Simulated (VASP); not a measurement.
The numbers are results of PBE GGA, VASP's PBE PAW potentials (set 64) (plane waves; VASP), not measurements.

VASP ran on this input.

POSCAR:
```
SiC
1
    0.0000000000     2.1896998039     2.1896998039
    2.1896998039    -0.0000000000     2.1896998039
    2.1896998039     2.1896998039    -0.0000000000
Si C
1 1
Direct
  0.0000000000   0.0000000000   0.0000000000
  0.2500000000   0.2500000000   0.2500000000
```

### KPOINTS
```
Automatic mesh
0
Gamma
9 9 9
0 0 0
```

**INCAR**
```
ALGO = Normal
EDIFF = 1E-8
EDIFFG = -0.001
ENCUT = 520
GGA = PE
IBRION = 1
ISIF = 2
ISMEAR = 0
LASPH = .TRUE.
LCHARG = .FALSE.
LREAL = .FALSE.
LWAVE = .FALSE.
NELM = 100
NSW = 30
PREC = Accurate
SIGMA = 0.05
SYSTEM = SiC
```

POTCAR, in this order: Si C (PBE.64 set). Program: vasp_std.

The run wrote:

OSZICAR:
```
       N       E                     dE             d eps       ncg     rms          rms(c)
DAV:   1     0.516400144522E+01    0.51640E+01   -0.41352E+03   584   0.841E+02
DAV:   2    -0.164819119081E+02   -0.21646E+02   -0.20384E+02   816   0.108E+02
DAV:   3    -0.168741996156E+02   -0.39229E+00   -0.39229E+00   656   0.178E+01
DAV:   4    -0.168752017654E+02   -0.10021E-02   -0.10021E-02   888   0.991E-01
DAV:   5    -0.168752022218E+02   -0.45641E-06   -0.45641E-06   664   0.163E-02    0.866E+00
DAV:   6    -0.151171789833E+02    0.17580E+01   -0.75793E+00   600   0.155E+01    0.380E+00
DAV:   7    -0.150677794786E+02    0.49400E-01   -0.32376E-01   872   0.406E+00    0.175E+00
DAV:   8    -0.150601562517E+02    0.76232E-02   -0.18528E-02   568   0.125E+00    0.166E-01
DAV:   9    -0.150604495038E+02   -0.29325E-03   -0.81541E-04   888   0.245E-01    0.104E-01
DAV:  10    -0.150605622885E+02   -0.11278E-03   -0.21683E-04   744   0.116E-01    0.220E-02
DAV:  11    -0.150605630863E+02   -0.79774E-06   -0.44844E-05   696   0.408E-02    0.572E-03
DAV:  12    -0.150605632214E+02   -0.13512E-06   -0.18149E-06   680   0.103E-02    0.139E-03
DAV:  13    -0.150605633079E+02   -0.86463E-07   -0.15927E-07   808   0.338E-03    0.113E-03
DAV:  14    -0.150605633024E+02    0.54424E-08   -0.24509E-09   424   0.437E-04
   1 F= -.15060563E+02 E0= -.15060563E+02  d E =-.150606E+02
```

**OUTCAR**
```
------------------------ aborting loop because EDIFF is reached ----------------------------------------
  FORCE on cell =-STRESS in cart. coord.  units (eV):
  Direction    XX          YY          ZZ          XY          YZ          ZX
  --------------------------------------------------------------------------------------
  Total        0.0000200      0.0000200      0.0000200     -0.0000000      0.0000000     -0.0000000
  in kB        0.0015256      0.0015256      0.0015256     -0.0000000      0.0000000     -0.0000000
  external PRESSURE =       0.0015256 kB  Pullay stress =       0.0000000 kB
  volume of cell :       21.00
      direct lattice vectors                 reciprocal lattice vectors
     0.000000000  2.189699804  2.189699804    -0.228341802  0.228341802  0.228341802
     2.189699804  0.000000000  2.189699804     0.228341802 -0.228341802  0.228341802
     2.189699804  2.189699804  0.000000000     0.228341802  0.228341802 -0.228341802
  FREE ENERGIE OF THE ION-ELECTRON SYSTEM (eV)
  ---------------------------------------------------
  free  energy   TOTEN  =       -15.0605633024 eV

  energy  without entropy=      -15.0605633024  energy(sigma->0) =      -15.06056330

 reached required accuracy - stopping structural energy minimisation
```
(Selected blocks of OUTCAR.)

The compound is SiC in the zinc blende structure. It was relaxed first.
